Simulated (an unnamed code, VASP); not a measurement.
**Cross-check of Al53P54H36 (AlP(100) slab, H on both faces) between VASP and the unnamed code**

Wanted: the spread between two codes on one cell, functional and k mesh. Of the first pair: The structure shown is the start of the unnamed-code relaxation below; VASP solves that cell, so the two are compared at the walk's first step.

Calculated with the unnamed code; plane waves, with VASP 6.6.1 beside it; LDA.

In doubt: warnings of the run leave room for a lower electronic state (step 2), so energies may not be the lowest and differences between runs may mislead.

**1. Starting point**

The cell holds 143 atoms: 53 Al, 54 P and 36 H. Cell: a = 11.589 Å, b = 11.589 Å, c = 26.755 Å, α = 90.0°, β = 90.0°, γ = 90.0°. It derives from AlP (zinc-blende). As first built, before any earlier steps moved the atoms or strained the cell (in the runner's words): zinc-blende AlP (a = 5.463 A), (100) slab of 12 atomic planes, 3 x 3 surface cells, H on the broken bonds of both faces; displaced by a Gaussian of 0.02 A. Vacuum lies along c. Nearest the centre at fractional (0.932, 0.834, 0.279): P67 at 2.31 Å, P103 at 2.31 Å, P102 at 2.36 Å, P96 at 2.36 Å, H141 at 3.05 Å, H136 at 3.06 Å, H137 at 3.17 Å, H140 at 3.18 Å.

**2. The unnamed code: relaxation, LDA**

The unnamed code runs on its default PAW (the set named soft_2) files.

The two programs are compared at the cell with which this relaxation starts, whose forces are those of its first step.

Contents of input.yaml:

```yaml
crystal:
  lattice:
    - [11.58877, 0.0, 0.0]
    - [0.0, 11.58877, 0.0]
    - [0.0, 0.0, 26.7553]
  atoms:
    - { symbol: Al, position: [0.25691, 0.18683, 0.27451] }
    - { symbol: P, position: [0.21027, 0.33329, 0.21935] }
[... 4 atom lines left out ...]
    - { symbol: Al, position: [0.0964, 0.33362, 0.5727] }
    - { symbol: P, position: [0.09647, 0.16573, 0.52356] }
[... 4 atom lines left out ...]
    - { symbol: Al, position: [0.25686, 0.47951, 0.27466] }
    - { symbol: P, position: [0.2785, 0.66066, 0.23241] }
[... 4 atom lines left out ...]
    - { symbol: Al, position: [0.09713, 0.66594, 0.57285] }
[... 5 atom lines left out ...]
    - { symbol: Al, position: [0.26377, 0.83332, 0.27903] }
[... 5 atom lines left out ...]
    - { symbol: Al, position: [0.09658, 0.00018, 0.57465] }
[... 5 atom lines left out ...]
    - { symbol: Al, position: [0.59604, 0.16968, 0.27969] }
[... 5 atom lines left out ...]
    - { symbol: Al, position: [0.42995, 0.33325, 0.57302] }
    - { symbol: P, position: [0.42935, 0.16606, 0.52329] }
[... 4 atom lines left out ...]
    - { symbol: Al, position: [0.59575, 0.49638, 0.28013] }
    - { symbol: P, position: [0.61361, 0.66451, 0.23108] }
[... 4 atom lines left out ...]
    - { symbol: Al, position: [0.43018, 0.66671, 0.57297] }
[... 4 atom lines left out ...]
    - { symbol: P, position: [0.42879, 0.49981, 0.7257] }
    - { symbol: Al, position: [0.59808, 0.83344, 0.27936] }
    - { symbol: P, position: [0.61638, 0.00163, 0.23077] }
[... 3 atom lines left out ...]
    - { symbol: P, position: [0.59526, 0.00047, 0.42332] }
    - { symbol: Al, position: [0.42815, 0.9998, 0.57366] }
    - { symbol: P, position: [0.42875, 0.83371, 0.52303] }
[... 9 atom lines left out ...]
    - { symbol: P, position: [0.92905, 0.33281, 0.42453] }
[... 1 atom line left out ...]
    - { symbol: P, position: [0.76146, 0.16608, 0.52406] }
[... 3 atom lines left out ...]
    - { symbol: P, position: [0.76186, 0.1606, 0.7234] }
    - { symbol: Al, position: [0.92902, 0.47776, 0.27497] }
    - { symbol: P, position: [0.94629, 0.66037, 0.23266] }
[... 3 atom lines left out ...]
    - { symbol: P, position: [0.92914, 0.66684, 0.42454] }
    - { symbol: Al, position: [0.76027, 0.66674, 0.57364] }
[... 4 atom lines left out ...]
    - { symbol: P, position: [0.76374, 0.49724, 0.7204] }
    - { symbol: P, position: [0.94904, 0.0062, 0.23256] }
    - { symbol: Al, position: [0.76313, 0.00165, 0.37566] }
[... 3 atom lines left out ...]
    - { symbol: Al, position: [0.7617, 0.99945, 0.57448] }
    - { symbol: P, position: [0.76095, 0.83353, 0.5235] }
    - { symbol: Al, position: [0.9282, 0.83166, 0.67286] }
[... 7 atom lines left out ...]
    - { symbol: H, position: [0.39116, 0.6633, 0.21154] }
    - { symbol: H, position: [0.21723, 0.66806, 0.18625] }
[... 2 atom lines left out ...]
    - { symbol: H, position: [0.39582, 0.00338, 0.21412] }
    - { symbol: H, position: [0.22498, 0.99814, 0.18506] }
[... 6 atom lines left out ...]
    - { symbol: H, position: [0.72508, 0.66413, 0.20911] }
    - { symbol: H, position: [0.54775, 0.66601, 0.18613] }
[... 2 atom lines left out ...]
    - { symbol: H, position: [0.72988, 0.00179, 0.21091] }
    - { symbol: H, position: [0.55506, 0.99972, 0.18466] }
[... 6 atom lines left out ...]
    - { symbol: H, position: [0.05732, 0.66265, 0.21016] }
    - { symbol: H, position: [0.8823, 0.66691, 0.18718] }
[... 2 atom lines left out ...]
    - { symbol: H, position: [0.88977, 0.99928, 0.18591] }
    - { symbol: H, position: [0.06232, 0.00379, 0.21234] }
[... 1 atom line left out ...]
    - { symbol: H, position: [0.60754, 0.66471, 0.79237] }
kpoints:
  mp_grid: { grid: [1, 1, 1] }
hamiltonian:
  xc: lda
scf:
  occupations: { method: gaussian, width: 0.025 }
output:
  forces: true
  eigenvalues: true
relax:
  f_tol: 0.05
  max_steps: 90
```

Run with:

```console
> dft run input.yaml --threads 4 --pin off --max-ram 15872MiB --backend cpu --events-out ev --progress --plain --runs-dir out
```

Numbers of over 12 decimals in the logs are rounded to 6 here.

What it wrote:

```text
Engine: dft, x86_64-unknown-linux-gnu
Pseudopotentials: kind: paw
Pseudopotential: Al, paw, valence charge 3, recommended cutoff 420 eV (normal), Al.paw
Pseudopotential: P, paw, valence charge 5, recommended cutoff 420 eV (normal), P.paw
Pseudopotential: H, paw, valence charge 1, recommended cutoff 420 eV (normal), H.paw
Functional definition: SPW92
  exchange = slater_x
  correlation = pw_c
Crystal: 143 atoms, lattice volume = 3593.226 Å³
Basis set: ecut = 420 eV, 70409 PW (Γ)
Bands: 376, of which v1, the nominal top of the filled ones, is band 233 counted from 1 (232 counted from 0)
Symmetry: 1 space group operations
Space group: P1 (ITA 1), of the structure as read, at distance tolerance 1.5e-4 Å
k-points: 1
Non-local potential: Al, projectors of the file, l = 0: 2, l = 1: 2, l = 2: 1
Non-local potential: P, projectors of the file, l = 0: 2, l = 1: 2, l = 2: 2
Non-local potential: H, projectors of the file, l = 0: 2, l = 1: 1
PAW form: soft (Blöchl's): semilocal exchange-correlation on the pseudo side does not see the compensation charge
PAW frozen core: Al, regenerated for the run's functional, and the local potential with it (the file was generated under x = pbe(κ = 0.804, μ = 0.219515), c = pbe(β = 0.066725))
PAW frozen core: P, regenerated for the run's functional, and the local potential with it (the file was generated under x = pbe(κ = 0.804, μ = 0.219515), c = pbe(β = 0.066725))
PAW one-centre angular grid: Al, 110 points (default); XC on 64 Gauss nodes
PAW one-centre angular grid: P, 110 points (default); XC on 64 Gauss nodes
PAW one-centre angular grid: H, 110 points (default); XC on 64 Gauss nodes
Initial density: superposition of atomic densities (neutral atoms: chi_scale 0, normalization atom), corrected by the library's trained network
Initial wavefunctions: pseudopotential atomic-orbital guess
Functional: x = slater, c = lda
SCF iter   1: F=—  HF=-66985.413954 eV  |F-HF|=—  |Δ(HF+E_count)|=         —  Δρ=6.33e-3  dr2=5.39e0  ethr=1.77e-3  ⟨swp⟩=8.0  Hψ=2072  notcnv=0  defer=100
preconditioner: auto → LDOS  [insulator: Δε(μ)=0.147 eV  Ē_g=8.700 eV  σ=0.025 eV  W_gap=0.50  n_scr=428 (ndim 8)  ℏωp=13.4 eV  f_vac=0.302  D(μ)=45.14/eV (n_scr^D=192)  ε∞_Penn≈3.4  β→1.0]
SCF iter   2: F=—  HF=-66991.366830 eV  |F-HF|=—  |Δ(HF+E_count)|=    5.95e0  Δρ=9.46e-3  dr2=4.90e1  ethr=1.16e-3  ⟨swp⟩=3.0  Hψ=641  notcnv=0  defer=136  recentre
SCF iter   3: F=—  HF=-66985.022410 eV  |F-HF|=—  |Δ(HF+E_count)|=    6.34e0  Δρ=4.05e-3  dr2=4.35e0  ethr=1.16e-3  ⟨swp⟩=3.0  Hψ=617  notcnv=0  defer=128
SCF iter   4: F=—  HF=-66984.503737 eV  |F-HF|=—  |Δ(HF+E_count)|=   5.19e-1  Δρ=2.40e-3  dr2=2.15e0  ethr=9.36e-4  ⟨swp⟩=3.0  Hψ=450  notcnv=0  defer=130
SCF iter   5: F=—  HF=-66984.450001 eV  |F-HF|=—  |Δ(HF+E_count)|=   5.37e-2  Δρ=1.53e-3  dr2=7.77e-1  ethr=4.62e-4  ⟨swp⟩=2.0  Hψ=243  notcnv=0  defer=134
SCF iter   6: F=—  HF=-66984.431841 eV  |F-HF|=—  |Δ(HF+E_count)|=   1.82e-2  Δρ=6.52e-4  dr2=4.23e-2  ethr=1.67e-4  ⟨swp⟩=2.0  Hψ=243  notcnv=0  defer=134
SCF iter   7: F=—  HF=-66984.431791 eV  |F-HF|=—  |Δ(HF+E_count)|=   5.04e-5  Δρ=4.15e-4  dr2=2.23e-2  ethr=9.10e-6  ⟨swp⟩=2.0  Hψ=462  notcnv=0  defer=134
SCF iter   8: F=—  HF=-66984.431325 eV  |F-HF|=—  |Δ(HF+E_count)|=   4.66e-4  Δρ=3.73e-4  dr2=3.22e-2  ethr=4.80e-6  ⟨swp⟩=3.0  Hψ=356  notcnv=0  defer=134
SCF iter   9: F=—  HF=-66984.431125 eV  |F-HF|=—  |Δ(HF+E_count)|=   2.00e-4  Δρ=2.99e-4  dr2=3.84e-2  ethr=4.80e-6  ⟨swp⟩=2.0  Hψ=243  notcnv=0  defer=134
SCF iter  10: F=—  HF=-66984.430578 eV  |F-HF|=—  |Δ(HF+E_count)|=   5.46e-4  Δρ=1.99e-4  dr2=7.54e-3  ethr=4.80e-6  ⟨swp⟩=1.0  Hψ=433  notcnv=0  defer=134
SCF iter  11: F=—  HF=-66984.430398 eV  |F-HF|=—  |Δ(HF+E_count)|=   1.81e-4  Δρ=1.91e-4  dr2=8.56e-3  ethr=1.62e-6  ⟨swp⟩=2.0  Hψ=344  notcnv=0  defer=134
SCF iter  12: F=—  HF=-66984.430264 eV  |F-HF|=—  |Δ(HF+E_count)|=   1.34e-4  Δρ=1.72e-4  dr2=8.47e-3  ethr=1.62e-6  ⟨swp⟩=2.0  Hψ=243  notcnv=0  defer=134
SCF iter  13: F=—  HF=-66984.430042 eV  |F-HF|=—  |Δ(HF+E_count)|=   2.22e-4  Δρ=8.09e-5  dr2=8.83e-4  ethr=1.62e-6  ⟨swp⟩=2.0  Hψ=245  notcnv=0  defer=134
SCF iter  14: F=—  HF=-66984.429976 eV  |F-HF|=—  |Δ(HF+E_count)|=   6.60e-5  Δρ=6.39e-5  dr2=5.31e-4  ethr=1.90e-7  ⟨swp⟩=2.0  Hψ=470  notcnv=0  defer=134
SCF iter  15: F=—  HF=-66984.429939 eV  |F-HF|=—  |Δ(HF+E_count)|=   3.70e-5  Δρ=5.30e-5  dr2=3.77e-4  ethr=1.14e-7  ⟨swp⟩=2.0  Hψ=245  notcnv=0  defer=134
SCF iter  16: F=—  HF=-66984.429924 eV  |F-HF|=—  |Δ(HF+E_count)|=   1.50e-5  Δρ=4.13e-5  dr2=2.17e-4  ethr=8.10e-8  ⟨swp⟩=2.0  Hψ=246  notcnv=0  defer=134
SCF iter  17: F=—  HF=-66984.429920 eV  |F-HF|=—  |Δ(HF+E_count)|=   4.29e-6  Δρ=3.50e-5  dr2=1.65e-4  ethr=4.67e-8  ⟨swp⟩=1.0  Hψ=242  notcnv=0  defer=134
[...]
- { symbol: Al, position: [0.603570, 0.165717, 0.279191] }
    - { symbol: P, position: [0.584045, 0.332098, 0.228054] }
    - { symbol: Al, position: [0.432728, 0.331510, 0.374202] }
    - { symbol: P, position: [0.429749, 0.165172, 0.323187] }
    - { symbol: Al, position: [0.598292, 0.164606, 0.473784] }
    - { symbol: P, position: [0.599444, 0.331004, 0.423737] }
    - { symbol: Al, position: [0.431288, 0.331422, 0.573330] }
    - { symbol: P, position: [0.431086, 0.165123, 0.523731] }
    - { symbol: Al, position: [0.594113, 0.162592, 0.674205] }
    - { symbol: P, position: [0.596433, 0.330874, 0.624787] }
    - { symbol: Al, position: [0.394045, 0.998304, 0.773448] }
    - { symbol: P, position: [0.430881, 0.167101, 0.726928] }
    - { symbol: Al, position: [0.603224, 0.498351, 0.279365] }
    - { symbol: P, position: [0.610419, 0.668924, 0.230996] }
    - { symbol: Al, position: [0.430603, 0.663531, 0.375972] }
    - { symbol: P, position: [0.429229, 0.498280, 0.323301] }
    - { symbol: Al, position: [0.598342, 0.498034, 0.473379] }
    - { symbol: P, position: [0.598723, 0.664823, 0.424343] }
    - { symbol: Al, position: [0.431922, 0.664913, 0.573247] }
    - { symbol: P, position: [0.431841, 0.497988, 0.523792] }
    - { symbol: Al, position: [0.594479, 0.498437, 0.673439] }
    - { symbol: P, position: [0.597387, 0.665731, 0.624633] }
    - { symbol: Al, position: [0.448031, 0.332220, 0.777053] }
    - { symbol: P, position: [0.431442, 0.498466, 0.727065] }
    - { symbol: Al, position: [0.605048, 0.831985, 0.284411] }
    - { symbol: P, position: [0.615439, -0.00453313, 0.230863] }
    - { symbol: Al, position: [0.430373, 0.000384008, 0.376046] }
    - { symbol: P, position: [0.431109, 0.832068, 0.326957] }
    - { symbol: Al, position: [0.596461, 0.831963, 0.473724] }
    - { symbol: P, position: [0.598752, -0.00128674, 0.424244] }
    - { symbol: Al, position: [0.429714, 0.998700, 0.573418] }
    - { symbol: P, position: [0.430497, 0.831917, 0.524182] }
    - { symbol: Al, position: [0.593910, 0.833985, 0.673720] }
    - { symbol: P, position: [0.595957, -0.00154262, 0.623626] }
    - { symbol: Al, position: [0.410746, 0.664435, 0.776918] }
    - { symbol: P, position: [0.431477, 0.829423, 0.726992] }
    - { symbol: Al, position: [0.935085, 0.168062, 0.270564] }
    - { symbol: P, position: [0.902171, 0.331710, 0.222953] }
    - { symbol: Al, position: [0.767347, 0.330579, 0.373754] }
    - { symbol: P, position: [0.771324, 0.160770, 0.325470] }
    - { symbol: Al, position: [0.931427, 0.163187, 0.473439] }
    - { symbol: P, position: [0.932211, 0.331363, 0.424759] }
    - { symbol: Al, position: [0.762482, 0.331889, 0.573364] }
    - { symbol: P, position: [0.764498, 0.164849, 0.524234] }
    - { symbol: Al, position: [0.929224, 0.167594, 0.671394] }
    - { symbol: P, position: [0.931694, 0.332592, 0.621909] }
    - { symbol: Al, position: [0.800986, 0.000343264, 0.767683] }
    - { symbol: P, position: [0.764253, 0.165896, 0.721713] }
[...]
- { symbol: Al, position: [0.763022, 0.665193, 0.573044] }
[...]
- { symbol: Al, position: [0.932385, 0.498485, 0.670611] }
    - { symbol: P, position: [0.932446, 0.664061, 0.621597] }
    - { symbol: Al, position: [0.746041, 0.330346, 0.771513] }
    - { symbol: P, position: [0.766692, 0.495794, 0.721696] }
    - { symbol: P, position: [0.964112, 0.014529, 0.213842] }
    - { symbol: Al, position: [0.764680, -0.011301, 0.372810] }
    - { symbol: P, position: [0.781551, 0.831468, 0.320243] }
    - { symbol: Al, position: [0.931646, 0.831792, 0.473356] }
    - { symbol: P, position: [0.931436, -0.00244817, 0.423670] }
    - { symbol: Al, position: [0.763954, 0.997871, 0.573607] }
    - { symbol: P, position: [0.763900, 0.831873, 0.523800] }
    - { symbol: Al, position: [0.934221, 0.829073, 0.671167] }
    - { symbol: P, position: [0.931547, 0.998483, 0.623525] }
    - { symbol: Al, position: [0.727404, 0.665729, 0.761880] }
    - { symbol: P, position: [0.767148, 0.834503, 0.720639] }
    - { symbol: H, position: [0.049762, 0.459796, 0.117971] }
    - { symbol: H, position: [0.320114, 0.331604, 0.190612] }
    - { symbol: H, position: [0.112641, 0.997900, 0.832949] }
    - { symbol: H, position: [0.253217, 0.998494, 0.759997] }
    - { symbol: H, position: [0.362329, 0.668380, 0.199014] }
    - { symbol: H, position: [0.175568, 0.672884, 0.196515] }
    - { symbol: H, position: [0.256208, 0.332759, 0.794549] }
    - { symbol: H, position: [0.064380, 0.335968, 0.828006] }
    - { symbol: H, position: [0.372061, -0.00470186, 0.202231] }
    - { symbol: H, position: [0.184780, 0.988943, 0.194098] }
    - { symbol: H, position: [0.033812, 0.658857, 0.819602] }
    - { symbol: H, position: [0.871862, 0.664464, 0.813214] }
    - { symbol: H, position: [0.469030, 0.331861, 0.209186] }
    - { symbol: H, position: [0.651406, 0.332016, 0.183718] }
    - { symbol: H, position: [0.586749, -0.00066362, 0.777079] }
    - { symbol: H, position: [0.413229, 0.997940, 0.832295] }
    - { symbol: H, position: [0.717306, 0.676522, 0.204627] }
    - { symbol: H, position: [0.530192, 0.667858, 0.190711] }
    - { symbol: H, position: [0.427005, 0.334085, 0.835612] }
    - { symbol: H, position: [0.604000, 0.332638, 0.784343] }
    - { symbol: H, position: [0.725349, -0.00763061, 0.207120] }
    - { symbol: H, position: [0.541451, 0.996307, 0.188381] }
    - { symbol: H, position: [0.257804, 0.663467, 0.786465] }
    - { symbol: H, position: [0.440410, 0.662435, 0.834768] }
[...]
- { symbol: H, position: [0.025657, 0.609129, 0.190929] }
    - { symbol: H, position: [0.857333, 0.579883, 0.185407] }
    - { symbol: H, position: [0.827348, 0.332590, 0.820166] }
    - { symbol: H, position: [1.002981, 0.335070, 0.814607] }
    - { symbol: H, position: [0.869444, 1.057038, 0.184212] }
    - { symbol: H, position: [0.035805, 0.100162, 0.189953] }
    - { symbol: H, position: [0.809769, 0.668315, 0.826487] }
    - { symbol: H, position: [0.615844, 0.666065, 0.797634] }
```

Wall time 17 min (4 threads of Intel Xeon Platinum 8375C at 2.90GHz (Ice Lake), shared host); peak memory 4.2 GiB.

**3. VASP: single point, LDA, start cell, pair 1**

The same cell, functional (in two slightly different forms), mesh and smearing now go to VASP, with its own data sets.

Lines of VASP's logs that name or quote its potential files are left out.

Contents of INCAR:

```
SYSTEM = Al53P54H36
PREC = Accurate
ENCUT = 400
EDIFF = 1E-06
NELM = 120
ISMEAR = 0
SIGMA = 0.025
LREAL = Auto
ALGO = Normal
GGA = CA
NBANDS = 332
LORBIT = 11
LWAVE = .FALSE.
LCHARG = .FALSE.
ISIF = 2
LASPH = .TRUE.
GGA_COMPAT = .FALSE.
```

Contents of POSCAR:

```
Al53P54H36
1.0
   11.5887700000      0.0000000000      0.0000000000
    0.0000000000     11.5887700000      0.0000000000
    0.0000000000      0.0000000000     26.7553000000
Al P H
53 54 36
Direct
    0.2569125110      0.1868274200      0.2745100971
    0.0954372207      0.3330465615      0.3753686186
[... 4 atom lines left out ...]
    0.2568607367      0.4795073161      0.2746596002
    0.0952128656      0.6639703782      0.3755704477
[... 4 atom lines left out ...]
    0.2637726005      0.8333239852      0.2790288279
    0.0951438332      0.0027440358      0.3755816605
[... 4 atom lines left out ...]
    0.5960425481      0.1696815106      0.2796903791
[... 5 atom lines left out ...]
    0.5957491606      0.4963770961      0.2801314132
[... 5 atom lines left out ...]
    0.5980790023      0.8334361628      0.2793614723
[... 5 atom lines left out ...]
    0.9292530614      0.1887085515      0.2747007135
[... 5 atom lines left out ...]
    0.9290200772      0.4777642494      0.2749698191
    0.7630663133      0.6651266700      0.3757610642
[... 4 atom lines left out ...]
    0.7631267166      0.0016481473      0.3756601496
    0.9289337868      0.8334793080      0.4748292862
[... 4 atom lines left out ...]
    0.0937286701      0.1674897336      0.3246011071
[... 4 atom lines left out ...]
    0.2785023777      0.6606568255      0.2324100272
    0.0936337506      0.4989399220      0.3247281847
    0.2621675985      0.6665590913      0.4238412576
[... 3 atom lines left out ...]
    0.2809185099      0.0058159753      0.2324212399
    0.0979569014      0.8333412433      0.3268212279
    0.2621934856      0.0003710489      0.4238412576
[... 9 atom lines left out ...]
    0.6136112806      0.6645140080      0.2310794497
[... 1 atom line left out ...]
    0.5952141599      0.6664123975      0.4234600247
[... 3 atom lines left out ...]
    0.6163812035      0.0016308892      0.2307692308
    0.4310207209      0.8332808400      0.3260587622
    0.5952573051      0.0004659683      0.4233217344
[... 3 atom lines left out ...]
    0.9090783578      0.3335211588      0.2159011486
    0.7652839775      0.1669029586      0.3249898151
[... 4 atom lines left out ...]
    0.9462867932      0.6603720671      0.2326604448
    0.7650941385      0.4993627451      0.3253598352
    0.9291408838      0.6668438497      0.4245401846
[... 3 atom lines left out ...]
    0.9490394580      0.0061956532      0.2325595303
    0.7653702679      0.8333239852      0.3260400743
    0.9290804805      0.0000172581      0.4245588724
[... 7 atom lines left out ...]
    0.3911631692      0.6632973128      0.2115393959
    0.2172275401      0.6680605448      0.1862509484
[... 2 atom lines left out ...]
    0.3958228526      0.0033825850      0.2141183242
    0.2249764211      0.9981387153      0.1850586613
[... 6 atom lines left out ...]
    0.7250812640      0.6641257010      0.2091099707
    0.5477457918      0.6660068325      0.1861313459
[... 2 atom lines left out ...]
    0.7298790122      0.0017862120      0.2109114830
    0.5550632207      0.9997178303      0.1846587405
[... 6 atom lines left out ...]
    0.0573227357      0.6626501346      0.2101602299
    0.8823024359      0.6669128820      0.1871816051
[... 2 atom lines left out ...]
    0.8897665585      0.9992777491      0.1859108289
    0.0623189519      0.0037881501      0.2123392375
[... 1 atom line left out ...]
    0.6075364340      0.6647124760      0.7923701098
```

Contents of KPOINTS:

```
Automatic mesh
0
Gamma
1 1 1
0 0 0
```

The projector-augmented-wave data sets are Al, P and H (LDA family, release 64).

Run with:

```console
> export OMP_NUM_THREADS=3
> mpirun -np 1 vasp_gam
```

What it wrote:

```text
[banner, memory and clock lines left out]
running    1 mpi-ranks, on    1 nodes
[...]
Offloading initialized ...    1 GPUs detected
[...]
LDA part: xc-table for (Slater(with rela. corr.)+CA(PZ))
 , standard interpolation
 POSCAR, INCAR and KPOINTS ok, starting setup
[...]
entering main loop
       N       E                     dE             d eps       ncg     rms          rms(c)
DAV:   1     0.262330774528E+04    0.26233E+04   -0.16126E+05   664   0.953E+02
DAV:   2    -0.358231824633E+03   -0.29815E+04   -0.28068E+04   968   0.197E+02
DAV:   3    -0.726910122764E+03   -0.36868E+03   -0.36335E+03   808   0.715E+01
DAV:   4    -0.745934865003E+03   -0.19025E+02   -0.18962E+02   856   0.180E+01
[...]
DAV:  31    -0.710544504654E+03   -0.23293E-03   -0.31025E-05   752   0.101E-02    0.854E-02
DAV:  32    -0.710544626026E+03   -0.12137E-03   -0.24181E-05   752   0.830E-03    0.261E-02
DAV:  33    -0.710544625314E+03    0.71155E-06   -0.42049E-06   808   0.267E-03
   1 F= -.71054463E+03 E0= -.71053367E+03  d E =-.219186E-01
```

From OUTCAR (step 3):

```text
  FREE ENERGIE OF THE ION-ELECTRON SYSTEM (eV)
  ---------------------------------------------------
  free  energy   TOTEN  =      -710.5446253144 eV

  energy  without entropy=     -710.5227066718  energy(sigma->0) =     -710.53366599
```

(Continued in part 2 of 2.)

[Lines on the potential files, build, host, timing and source positions are cut from VASP's logs without a mark.]

[Logs are printed without paths, hosts, clocks, repeated set-up lines and the standing remarks that a program may print on its own settings, such as how far it seeks lower states.]

[Hosts, paths, dates, database ids (printed as entryN), source tags and the programs' standing remarks are cut or masked in the printed files.]

[VASP runs that did not converge can be left out without a line of their own.]
